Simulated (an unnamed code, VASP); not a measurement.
# One calculation of W2S2N, two programs

```xyz
5
Lattice="2.9368 0.0000 0.0000 -1.4684 2.5952 0.0000 0.0000 0.0000 36.0258" Properties=species:S:1:pos:R:3 pbc="T T T"
W     0.0000    1.7342   18.4238
W     1.4684    0.8610   15.5762
N     0.0000    0.0000   17.0000
S     1.4684    0.8392   20.0929
S     0.0000    1.7560   13.9071
```

Change from the starting cell: strain along x -0.020, atoms relaxed.

Alike in both runs: functional PBE; dispersion D3(BJ); k mesh 15 × 15 × 1; occupations gaussian, width 0.1 eV; no spin polarisation.

The unnamed code relaxed the structure, and its values are those at the end. VASP's run is a single point on that final structure, the one shown.

|  | VASP | unnamed code |
| --- | --- | --- |
| version | VASP 6.6.1 | unnamed code |
| potentials or method | VASP PAW PBE potentials, release 64 (W_sv, N, S) | scalar-relativistic, plane waves, PAW |
| plane-wave cutoff (eV) | 520 | 420 |
| valence electrons in the cell | 45 | 45 |

The unnamed code gave:

- gap on the k mesh at the Fermi level (eV): none
- rms of the force components (eV/Å): 0.001

Task: Which values does VASP return?

Result: gap on the k mesh at the Fermi level (eV): none; rms of the force components (eV/Å): 0.027.

A gap of «none» marks a metal or a gap that the smearing closes. The unnamed code warned: «stress_scf_threshold_loose».

Spin-orbit coupling is left out, which matters for the levels of W.
